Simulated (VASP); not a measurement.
A convergence study with VASP on Si (diamond): one setting is varied, all else stays as given below, so the limit is that of these other settings. The cell's lengths are 1 % over those of the tabulated start and one atom is moved, so it is off equilibrium.

```xyz
2
Lattice="0.0000 2.7427 2.7427 2.7427 0.0000 2.7427 2.7427 2.7427 0.0000" Properties=species:S:1:pos:R:3 pbc="T T T"
Si     0.0000     0.0000     0.0000
Si     1.4319     1.3713     1.3713
```

The numbers are results of PBE GGA, VASP's PBE PAW potentials (set 64) (plane waves; VASP), not measurements. The tightest run used: 1000 eV cut-off, 9×9×9 Γ-centred mesh, Gaussian smearing of 0.050 eV, potentials Si.

Gaps are read on the run's mesh, which can miss a band edge.

Task: The settings run are ENCUT = 150; ENCUT = 200; ENCUT = 250; ENCUT = 300; ENCUT = 350; ENCUT = 400; ENCUT = 450; ENCUT = 500; ENCUT = 550; ENCUT = 600; ENCUT = 650; ENCUT = 700; ENCUT = 750; ENCUT = 800; ENCUT = 850; ENCUT = 1000. From which on does the energy per atom stay within 0.005 eV/atom of the tightest run?

Result: From ENCUT = 300 on: it is off by 0.0031 there and by no more than 0.005 in any finer run, while ENCUT = 250 is off by 0.0099.
| setting | E (eV/atom) | pressure (GPa) | largest force (eV/Å) | gap on the mesh (eV) | plane waves | difference judged (eV/atom) |
|---|---|---|---|---|---|---|
| ENCUT = 150 | -5.3646 | -0.72 | 0.790 | 0.319 | 178 | 0.0474 |
| ENCUT = 200 | -5.3900 | -0.80 | 0.775 | 0.306 | 283 | 0.0220 |
| ENCUT = 250 | -5.4021 | -0.84 | 0.776 | 0.303 | 378 | 0.0099 |
| ENCUT = 300 | -5.4090 | -0.78 | 0.776 | 0.302 | 531 | 0.0031 |
| ENCUT = 350 | -5.4109 | -0.72 | 0.774 | 0.300 | 624 | 0.0011 |
| ENCUT = 400 | -5.4118 | -0.68 | 0.774 | 0.299 | 759 | 0.0002 |
| ENCUT = 450 | -5.4119 | -0.67 | 0.774 | 0.299 | 914 | 0.0001 |
| ENCUT = 500 | -5.4119 | -0.68 | 0.774 | 0.299 | 1067 | 0.0001 |
| ENCUT = 550 | -5.4119 | -0.67 | 0.774 | 0.299 | 1243 | 0.0001 |
| ENCUT = 600 | -5.4120 | -0.67 | 0.774 | 0.299 | 1411 | 0.0000 |
| ENCUT = 650 | -5.4120 | -0.67 | 0.774 | 0.299 | 1568 | 0.0000 |
| ENCUT = 700 | -5.4120 | -0.67 | 0.774 | 0.299 | 1807 | 0.0000 |
| ENCUT = 750 | -5.4120 | -0.67 | 0.774 | 0.299 | 1948 | 0.0000 |
| ENCUT = 800 | -5.4120 | -0.67 | 0.774 | 0.299 | 2144 | 0.0000 |
| ENCUT = 850 | -5.4120 | -0.66 | 0.774 | 0.299 | 2334 | 0.0000 |
| ENCUT = 1000 | -5.4120 | -0.66 | 0.774 | 0.299 | 2981 | 0.0000 |

Left out are rungs that failed or repeat a setting and relaxations that didn't move; long series are thinned to 24 rows.

The compound is Si in the diamond structure. The cell was not relaxed at this level, it is distorted from the ideal structure.
